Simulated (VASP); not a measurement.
```
CELL_PARAMETERS angstrom
      0.00000     2.88059     2.88059
      2.88059     0.00000     2.88059
      2.88059     2.88059     0.00000
ATOMIC_POSITIONS crystal
  Cd 0.00000 0.00000 0.00000
  S  0.25000 0.25000 0.25000
```

The numbers are results of LDA (Ceperley-Alder, Perdew-Zunger), VASP's LDA PAW potentials (set 64) (plane waves; VASP), not measurements. Run with 480 eV cut-off, 10×10×10 Γ-centred mesh, Gaussian smearing of 0.050 eV, potentials Cd S.

Each row applies one change to this cell, which was relaxed at other settings and keeps the small stress of the first row; at a fixed cut-off the stress holds a Pulay part, so it need not integrate to ΔE exactly. Stress is in GPa, positive when the cell is compressed; gaps are those on the k-mesh, and 0.00 means metallic.

| change | ΔE (meV/atom) | σxx | σyy | σzz | largest shear component, with its sign (GPa) | gap (eV) |
|---|---|---|---|---|---|---|
| none | 0.0 | 0.35 | 0.35 | 0.35 | 0.00 | 0.97 |
| biaxial strain of +0.5 % in the xy plane | -0.1 | -0.37 | -0.37 | -0.27 | 0.00 | 0.94 |
| biaxial strain of -0.5 % in the xy plane | 1.2 | 1.09 | 1.09 | 1.00 | 0.00 | 0.99 |
| biaxial strain of +1.0 % in the xy plane | 0.9 | -1.05 | -1.05 | -0.84 | 0.00 | 0.91 |
| biaxial strain of -1.0 % in the xy plane | ? | ? | ? | ? | ? | ? |
| biaxial strain of +1.5 % in the xy plane | ? | ? | ? | ? | ? | ? |
| biaxial strain of -1.5 % in the xy plane | 6.9 | 2.69 | 2.69 | 2.41 | 0.00 | 1.02 |
| biaxial strain of +2.0 % in the xy plane | 5.8 | -2.33 | -2.33 | -1.89 | 0.00 | 0.85 |
| biaxial strain of -2.0 % in the xy plane | 11.6 | 3.53 | 3.53 | 3.18 | 0.00 | 1.03 |
| biaxial strain of +2.5 % in the xy plane | 9.7 | -2.92 | -2.92 | -2.37 | 0.00 | 0.82 |
| biaxial strain of -2.5 % in the xy plane | 17.5 | 4.42 | 4.42 | 4.00 | 0.00 | 1.05 |
| biaxial strain of +3.0 % in the xy plane | 14.6 | -3.49 | -3.49 | -2.82 | 0.00 | 0.79 |
| biaxial strain of -3.0 % in the xy plane | 24.6 | 5.34 | 5.34 | 4.86 | 0.00 | 1.06 |

Q: Fill in the missing entries.

A: 
- biaxial strain of -1.0 % in the xy plane, ΔE (meV/atom): 3.5
- biaxial strain of -1.0 % in the xy plane, σxx: 1.87
- biaxial strain of -1.0 % in the xy plane, σyy: 1.87
- biaxial strain of -1.0 % in the xy plane, σzz: 1.68
- biaxial strain of -1.0 % in the xy plane, largest shear component, with its sign (GPa): 0.00
- biaxial strain of -1.0 % in the xy plane, gap (eV): 1.00
- biaxial strain of +1.5 % in the xy plane, ΔE (meV/atom): 2.9
- biaxial strain of +1.5 % in the xy plane, σxx: -1.70
- biaxial strain of +1.5 % in the xy plane, σyy: -1.70
- biaxial strain of +1.5 % in the xy plane, σzz: -1.38
- biaxial strain of +1.5 % in the xy plane, largest shear component, with its sign (GPa): 0.00
- biaxial strain of +1.5 % in the xy plane, gap (eV): 0.88

Failed runs are left out, and for metals the shear rows, which the mesh's noise covers.

The compound is CdS in the zinc blende structure, a metastable form; wurtzite is the usual one.
